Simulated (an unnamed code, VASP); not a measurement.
## LuTeCl: VASP beside the unnamed code

```xyz
3
Lattice="3.8703 0.0000 0.0000 -1.9352 3.4202 0.0000 0.0000 0.0000 32.0000" Properties=species:S:1:pos:R:3 pbc="T T T"
Lu    0.0000    0.0039   15.9629
Te    0.0000    2.2675   17.7875
Cl    0.0000    2.2889   14.2495
```

Change from the starting cell: strain along x -0.020, atoms relaxed.

Alike in both runs: functional PBE; dispersion D3(BJ); k mesh 9 × 9 × 1; occupations gaussian, width 0.02 eV; no spin polarisation.

The unnamed code relaxed the structure, and its values are those at the end. VASP's run is a single point on that final structure, the one shown.

|  | VASP | unnamed code |
| --- | --- | --- |
| version | VASP 6.6.1 | unnamed code |
| potentials or method | VASP PAW PBE potentials, release 64 (Lu, Te, Cl) | scalar-relativistic, plane waves, PAW |
| plane-wave cutoff (eV) | 520 | 420 |
| valence electrons in the cell | 38 | 48 |

```csv
,VASP,unnamed code,unnamed code less VASP
gap on the k mesh at the Fermi level (eV),0.81,0.81,-0.001
least direct gap on the mesh (eV),1.27,1.27,+0.001
rms of the force components (eV/Å),0.015,0.004,-0.0111
```

The two sets of potentials don't hold the same shells in valence. The unnamed code warned: «stress_scf_threshold_loose».

Caveats: spin-orbit coupling is left out, which moves the levels of the heavy elements.

Time and hardware:

|  | VASP | unnamed code |
| --- | --- | --- |
| wall time | not given | 74 s |
| run on | 1 core | 2 threads |
| processor | Intel Xeon 6975P-C (Granite Rapids) | Arm Neoverse V1 |
| launch command | `mpirun -np 1 vasp_std > vasp.out` | `dft run input.yaml --threads 2 --pin off --max-ram 4096MiB --backend cpu --events-out ev --progress --plain --runs-dir out` |

Each run was timed once on a shared host, so it is rough. The unnamed code's time covers its whole relaxation, of 4 steps. The unnamed code was a development build.
